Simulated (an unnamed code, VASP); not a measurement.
# In3As: VASP beside the unnamed code, part 2 of 2

Aim: how closely do two programs agree when they are given the same cell, functional and k mesh? The cell is generated by rule, not measured, and may not be a known phase. The cell is taken from a series of runs on this material, whose earlier steps may have relaxed, scaled, displaced or heated it; both programs get it as it stands.

VASP 6.6.1 and the unnamed code.

So far: The structure; VASP: zone-centre phonons, PBEsol.

The structure was built from a prototype and need not be the compound's stable phase.

**3. The unnamed code: zone-centre phonons, PBEsol**

Level of this step: the unnamed code beside VASP: Kohn-Sham DFT, plane waves, PBEsol (unnamed code).

The unnamed code runs on its default PAW (the set named soft_2) files.

The same cell, functional, mesh and smearing now go to the unnamed code, which takes its cutoff from its data sets.

Input file input.yaml:

```yaml
crystal:
  lattice:
    - [0.0, 3.6418882994, 3.6418882994]
    - [3.6418882994, 0.0, 3.6418882994]
    - [3.6418882994, 3.6418882994, 0.0]
  atoms:
    - { symbol: As, position: [0.0, 0.0, 0.0] }
    - { symbol: In, position: [0.25, 0.25, 0.25] }
    - { symbol: In, position: [0.75, 0.75, 0.75] }
    - { symbol: In, position: [0.5, 0.5, 0.5] }
kpoints:
  mp_grid: { grid: [10, 10, 10] }
hamiltonian:
  xc: pbesol
scf:
  occupations: { method: methfessel_paxton, width: 0.15 }
output:
  eigenvalues: true
phonons:
  method: dfpt
  qmesh: [2, 2, 2]
  temperatures: { t_max: 1000, t_step: 50 }
  qpath:
    path:
      - [[0.0, 0.0, 0.0], [0.5, 0.0, 0.5], [0.625, 0.25, 0.625]]
      - [[0.375, 0.375, 0.75], [0.0, 0.0, 0.0], [0.5, 0.5, 0.5], [0.5, 0.25, 0.75], [0.5, 0.0, 0.5]]
    npoints: 10
```

Command:

```console
dft run input.yaml --threads 4 --pin off --max-ram 7168MiB --backend cpu --events-out ev --progress --plain --runs-dir out
```

Numbers of over 12 decimals in the logs are rounded to 6 here.

Log:

```text
Warning: phonons: the dynamical matrix that this run interpolates holds no multipole term above the dipole-dipole one, and a site of this crystal is no centre of inversion, so its interpolated transverse optical and acoustic branches and sound speeds can stay off near Gamma, and the density of states and the thermodynamics with them. What a run solves at a wave vector of phonons.qpoints, Gamma apart, where the deck admits one, is free of this, and under fd what a larger phonons.supercell samples
Engine: dft, aarch64-unknown-linux-gnu
Pseudopotentials: kind: paw
Pseudopotential: As, paw, valence charge 15, recommended cutoff 420 eV (normal), As.paw
Pseudopotential: In, paw, valence charge 13, recommended cutoff 420 eV (normal), In.paw
Functional definition: PBEsol
  exchange = pbesol_x
  correlation = pbesol_c
Crystal: 4 atoms, lattice volume = 96.607 Å³
Basis set: ecut = 420 eV, 1917 PW (Γ), exchange–correlation on 72×72×72 points (8 copies of the dense FFT grid, shifted against one another)
Bands: 33, of which v1, the nominal top of the filled ones, is band 27 counted from 1 (26 counted from 0)
Symmetry: 48 space group operations
k-points: 47 of 1000
Non-local potential: As, projectors of the file, l = 0: 2, l = 1: 2, l = 2: 3, l = 3: 1
Non-local potential: In, projectors of the file, l = 0: 2, l = 1: 2, l = 2: 2, l = 3: 2
PAW form: soft (Blöchl's): semilocal exchange-correlation on the pseudo side does not see the compensation charge
PAW frozen core: As, regenerated for the run's functional, and the local potential with it (the file was generated under x = pbe(κ = 0.804, μ = 0.219515), c = pbe(β = 0.066725))
PAW frozen core: In, regenerated for the run's functional, and the local potential with it (the file was generated under x = pbe(κ = 0.804, μ = 0.219515), c = pbe(β = 0.066725))
PAW one-centre angular grid: As, 590 points (default); XC on 64 Gauss nodes
PAW one-centre angular grid: In, 590 points (default); XC on 64 Gauss nodes
Initial density: superposition of atomic densities (neutral atoms: chi_scale 0, normalization atom), corrected by the library's trained network
Initial wavefunctions: pseudopotential atomic-orbital guess
Functional: x = pbesol(κ = 0.804, μ = 0.123457), c = pbesol(β = 0.046)
SCF iter   1: F=—  HF=-21388.837746 eV  |F-HF|=—  |Δ(HF+E_count)|=         —  Δρ=3.37e-3  dr2=1.10e-2  ethr=1.77e-3  ⟨swp⟩=6.6  Hψ=6386  notcnv=0
preconditioner: auto → Kerker (q_TF=auto, 2.476 Å⁻¹)  [metal: Δε(μ)=0.005 eV  Ē_g=14.173 eV  σ=0.150 eV  W_gap=0.03  n_scr=26 (ndim 8)  ℏωp=25.1 eV  f_vac=0.000  D(μ)=2.18/eV (n_scr^D=14)]
SCF iter   2: F=—  HF=-21388.830399 eV  |F-HF|=—  |Δ(HF+E_count)|=   7.35e-3  S|Δr|=    0.00e0  Δρ=1.76e-3  dr2=2.99e-3  ethr=2.04e-5  ⟨swp⟩=2.3  Hψ=3205  notcnv=0
SCF iter   3: F=—  HF=-21388.829394 eV  |F-HF|=—  |Δ(HF+E_count)|=   1.00e-3  S|Δr|=    0.00e0  Δρ=3.84e-4  dr2=1.63e-4  ethr=5.53e-6  ⟨swp⟩=2.0  Hψ=2497  notcnv=0
SCF iter   4: F=—  HF=-21388.829336 eV  |F-HF|=—  |Δ(HF+E_count)|=   5.87e-5  S|Δr|=    0.00e0  Δρ=1.75e-4  dr2=2.75e-5  ethr=3.02e-7  ⟨swp⟩=2.0  Hψ=2769  notcnv=0
SCF iter   5: F=—  HF=-21388.829331 eV  |F-HF|=—  |Δ(HF+E_count)|=   4.82e-6  S|Δr|=    0.00e0  Δρ=7.12e-5  dr2=4.38e-6  ethr=5.10e-8  ⟨swp⟩=2.0  Hψ=2781  notcnv=0
SCF iter   6: F=—  HF=-21388.829330 eV  |F-HF|=—  |Δ(HF+E_count)|=   4.48e-7  S|Δr|=    0.00e0  Δρ=3.44e-5  dr2=7.49e-7  ethr=8.11e-9  ⟨swp⟩=2.0  Hψ=2779  notcnv=0
SCF iter   7: F=—  HF=-21388.829330 eV  |F-HF|=—  |Δ(HF+E_count)|=   2.96e-7  S|Δr|=    0.00e0  Δρ=1.24e-5  dr2=1.01e-7  ethr=1.39e-9  ⟨swp⟩=2.7  Hψ=2937  notcnv=0
SCF iter   8: F=—  HF=-21388.829330 eV  |F-HF|=—  |Δ(HF+E_count)|=   5.09e-8  S|Δr|=    0.00e0  Δρ=1.25e-6  dr2=1.74e-9  ethr=1.88e-10  ⟨swp⟩=2.0  Hψ=2717  notcnv=0
SCF iter   9: F=—  HF=-21388.829330 eV  |F-HF|=—  |Δ(HF+E_count)|=  4.91e-10  S|Δr|=    0.00e0  Δρ=2.14e-7  dr2=5.79e-11  ethr=3.21e-12  ⟨swp⟩=2.0  Hψ=2782  notcnv=0
SCF iter  10: F=-21388.829330 eV  HF=-21388.829330 eV  |F-HF|=3.64e-12  |Δ(HF+E_count)|=  1.46e-11  S|Δr|=    0.00e0  Δρ=3.49e-8  dr2=1.30e-12  ethr=1.00e-12  ⟨swp⟩=8.5  Hψ=7811  notcnv=0
SCF 1 converged in 10 iterations: F = -21388.829330 eV  dr2 = 1.30e-12
  greatest PAW one-centre occupation: 0.999 electrons in one spin orbital (limit 2), on the As atom at site 0 (counted from 0), in its partial waves of l = 2
Initial density: read from a saved state, or passed on in memory by an earlier SCF of this step, an earlier step, the calling program or the single point that the run made first
iter 1 solved again at ethr=2.62e-7 eV; its pass at ethr=3.10e-3 eV (dr2=1.42e-4 eV) is discarded
SCF iter   1: F=—  HF=-21388.829329 eV  |F-HF|=—  |Δ(HF+E_count)|=         —  Δρ=1.68e-6  dr2=1.36e-9  ethr=2.62e-7  ⟨swp⟩=2.4  Hψ=9614  notcnv=0
eigensolver tolerance schedule: the retry pair's looser diagonalisation over-reported the residual by 104439.59 of it (diagonalisation noise at an unbounded share of the residual, at the tolerance the schedule requests for it); recorded, not acted on — ethr = c·dr2/N_el stays at c = 1.0e-1
preconditioner: auto → Kerker (q_TF=auto, 2.476 Å⁻¹)  [metal: Δε(μ)=0.020 eV  Ē_g=14.217 eV  σ=0.150 eV  W_gap=0.11  n_scr=26 (ndim 8)  ℏωp=25.1 eV  f_vac=0.000  D(μ)=2.13/eV (n_scr^D=14)]
SCF iter   2: F=—  HF=-21388.829330 eV  |F-HF|=—  |Δ(HF+E_count)|=   8.24e-7  S|Δr|=    0.00e0  Δρ=1.02e-6  dr2=5.28e-10  ethr=2.51e-12  ⟨swp⟩=3.8  Hψ=4052  notcnv=0
SCF iter   3: F=—  HF=-21388.829330 eV  |F-HF|=—  |Δ(HF+E_count)|=  2.04e-10  S|Δr|=    0.00e0  Δρ=6.25e-7  dr2=1.93e-10  ethr=1.00e-12  ⟨swp⟩=2.0  Hψ=2609  notcnv=0
SCF iter   4: F=—  HF=-21388.829330 eV  |F-HF|=—  |Δ(HF+E_count)|=  7.28e-11  S|Δr|=    0.00e0  Δρ=3.12e-7  dr2=4.87e-11  ethr=1.00e-12  ⟨swp⟩=1.0  Hψ=1551  notcnv=0
SCF iter   5: F=—  HF=-21388.829330 eV  |F-HF|=—  |Δ(HF+E_count)|=  1.82e-11  S|Δr|=    0.00e0  Δρ=2.31e-7  dr2=2.57e-11  ethr=1.00e-12  ⟨swp⟩=1.0  Hψ=1551  notcnv=0
SCF iter   6: F=-21388.829330 eV  HF=-21388.829330 eV  |F-HF|=7.28e-12  |Δ(HF+E_count)|=  3.64e-12  S|Δr|=    0.00e0  Δρ=1.35e-7  dr2=8.59e-12  ethr=1.00e-12  ⟨swp⟩=1.0  Hψ=3310  notcnv=0
SCF 2 converged in 6 iterations: F = -21388.829330 eV  dr2 = 8.59e-12
phonons: the bands overlap, so this run is a metal and interpolates without the dipole-dipole term. If the crystal is really an insulator or semiconductor, its LO-TO splitting is missing
NSCF: frozen V_eff on 47 k-points
NSCF: frozen V_eff on 102 k-points
DFPT response loops at q = (0, 0, 0) (fractional): preconditioner auto → Kerker (q_TF=auto, 2.476 Å⁻¹) (partly filled bands, converged f_vac=0.000); β = 1.00, the filter's whole step (`scf.mixing.beta` (0.50) is not read by the response loops under this deck's `scf.mixing.preconditioner`; to damp them name `kerker` or `kerker_dos`, under which they read `scf.mixing.beta`, and type it under 1.00, their step now; both keys bind the ground state too); Broyden in place of MSR1
NSCF: frozen V_eff on 564 k-points
DFPT response loops at q = (0, 0, -0.5) (fractional): mixed as the last ones told, above
NSCF: frozen V_eff on 342 k-points
DFPT response loops at q = (0, -0.5, -0.5) (fractional): mixed as the last ones told, above
SCF converged after 10 iterations
Stability not checked: this state was not tested for a lower state beside it, because cold or Methfessel-Paxton smearing, or corrected tetrahedra, fill the levels in a way that the test cannot read (fill_not_monotonic; see scf.lower_state_search)
Free energy (F): -21388.829330 eV
Harris-Foulkes:  -21388.829330 eV  (|F-HF|=3.64e-12)
Internal energy: -21388.831053 eV  (E = F + TS)
E sigma→0 (E₀):  -21388.829761 eV
Entropy (-TS):   0.001723 eV (0.431 meV/atom)
Fermi energy:    10.611179 eV
--- Per-component energies (eV) ---
  E_band       = -282.814785
  E_kinetic    = 827.125165
  E_local      = -4776.300236  (includes V_loc(G=0)·N_el)
  E_nonlocal   = 433.354398
  E_hartree    = 2137.700415
  E_xc         = -721.638250
  E_vxc        = -381.337099  (∫ρ·V_xc dr)
  E_paw        = -14034.968650  (= ΣΔE_a)
  E_vpaw       = -661.057904  (= ΣTr[D̂ρ^β])
  E_aug_tail   = 0.000082  (compensation charges beyond the density's cutoff)
  E_ewald      = -5255.778112
  E_core_change = 1.674136  (= ΣΔE_core)
  E_smearing   = 0.001723  (= −TS)
  E_closure    = 0.000000  (closes the sum)
  Σ components = -21388.829330   (vs F -21388.829330, Δ=0.00e0)
--- Band table (eV; the first three rows and the last of 47) ---
  k-point 0: bands = [... 23 lower, 8.7806, 8.7806, 8.7806, 10.5478, 10.5478, 10.5478, 11.1944, 11.6109, ... 2 higher]
  k-point 1: bands = [... 23 lower, 8.6733, 8.6733, 8.9163, 10.1678, 10.6267, 10.6267, 11.4718, 11.5934, ... 2 higher]
  k-point 2: bands = [... 23 lower, 8.4734, 8.4734, 9.3137, 9.4380, 10.4633, 10.4633, 11.9696, 11.9696, ... 2 higher]
  k-point 46: bands = [... 23 lower, 4.6552, 8.4595, 9.3632, 10.0163, 10.8774, 13.2384, 13.6222, 15.6695, ... 2 higher]
--- Phonons (Γ-DFPT): 3 representative perturbations + reference (Σ response iterations 9) ---
  ASR residual: 3.615e-5 → 0.000e0 eV/Å²; symmetrization residual: 9.363e-6 eV/Å²
  ASR residual per site (eV/Å²): 3.61e-5 2.51e-6 2.51e-6 1.33e-5
  Γ frequencies (cm⁻¹): 0.00 0.00 0.00 67.01 67.01 67.01 80.80 80.80 80.80 96.81 96.81 96.81
--- Phonons (arbitrary-q DFPT): 3 irreducible q on the 2×2×2 mesh ---
  q = [0.0000, 0.0000, 0.0000] (star 1, of the zone-centre solve; hermiticity 7.88e-6, symmetrization 1.29e-11): -0.00 -0.00 -0.00 67.01 67.01 67.01 80.80 80.80 80.80 96.81 96.81 96.81
  q = [0.0000, 0.0000, -0.5000] (star 4, 3 solved perturbations on 282 of 1000 k-point pairs; hermiticity 5.85e-6, symmetrization 1.73e-6): -85.96 -23.33 -23.33 16.52 16.52 35.53 69.90 71.35 71.35 92.61 98.39 98.39
  q = [0.0000, -0.5000, -0.5000] (star 3, 6 solved perturbations in 819 linear systems a pass and spin channel, the states on 171 of 1000 k-point pairs; hermiticity 1.16e-5, symmetrization 1.38e-8): -83.75 -47.46 -47.46 7.81 7.81 53.99 57.56 57.56 73.35 80.54 115.57 115.57
  sum rule: each row above includes the acoustic sum rule's correction from the zone centre's row sums; it moved no ω² by more than (0.36 cm⁻¹)²
  mesh force constants: q→R imaginary residual 2.73e-17; ASR residual 3.615e-5 → 0.000e0 eV/Å²; symmetrization residual 1.332e-15 eV/Å²
  interpolated dispersion: 62 rows × 12 modes
  density of states and harmonic sums: on the 16×16×16 q-mesh, interpolated from the force constants of a 2×2×2 supercell (no non-analytic term)
  largest difference from the sums on the solved wave vectors: F 6.94e-2 eV, S 7.53e-5 and C_V 5.84e-6 eV/K
  zero-point energy: 0.036846 eV/cell   skipped modes (ω ≤ 0): 440, of them read as no rigid motion or as one in doubt: 437 (3.067e0 modes/cell left out, lowest -85.96 cm⁻¹)   left out of the sums: 2.56e-1 of the cell's modes: C_V's classical limit lies that fraction below 3 k_B per atom; for a crystal, a wire or a layer, F and S can be off by more, and a phonons.interpolated_qmesh denser along its periods is the remedy for the sampling
```

It took 6.5 min on 4 threads of Arm Neoverse N1, shared host.

The column dr2 measures how far the density is from self-consistency, as an energy; F and HF (Harris–Foulkes) agree once it is small.

**4. Differences**

Known differences besides the potentials themselves: VASP's run holds the zone centre alone; the data sets hold 54 valence electrons in the unnamed code (on its default PAW (the set named soft_2) files) and 44 in VASP; the cutoff is 420 eV in the unnamed code and 500 eV in VASP; the unnamed code makes its cores anew for this functional, VASP keeps those of its PBE data sets. Total energies have different zeros and are not compared.

Both answers:

```
                  quantity  unnamed  VASP  difference
optical mode 1 to 3 (cm⁻¹)    67.0  67.6     -0.81 %
optical mode 4 to 6 (cm⁻¹)    80.8  81.0     -0.24 %
optical mode 7 to 9 (cm⁻¹)    96.8  97.0     -0.19 %
```

Modes are paired by rising frequency, not by their patterns, so a pair may set unlike modes beside each other; they are those without the splitting of longitudinal modes.

**5. What came out**

```
r.m.s. difference of the optical zone-centre modes, each program's sorted by frequency (zone-centre phonons, PBEsol) : 0.35 cm⁻¹
difference in optical mode 1 to 3 (zone-centre phonons, PBEsol)                                                      : -0.8 %
```

In words: The r.m.s. difference of the optical zone-centre modes, each program's sorted by frequency is 0.35 cm⁻¹ (zone-centre phonons, PBEsol). The data sets hold unlike numbers of valence electrons (54 in the unnamed code and 44 in VASP), so part of the differences may come from the potentials. Among the rows given in per cent, the largest difference of the zone-centre phonons, PBEsol pair is in optical mode 1 to 3, -0.8 %. How closely two codes agree says nothing of how well the functional describes the real material.

[Lines on the potential files, build, host, timing and source positions are cut from VASP's logs without a mark.]

[Logs are printed without paths, hosts, clocks, repeated set-up lines and the standing remarks that a program may print on its own settings, such as how far it seeks lower states.]

[Hosts, paths, dates, database ids (printed as entryN), source tags and the programs' standing remarks are cut or masked in the printed files.]

[VASP runs that did not converge can be left out without a line of their own.]
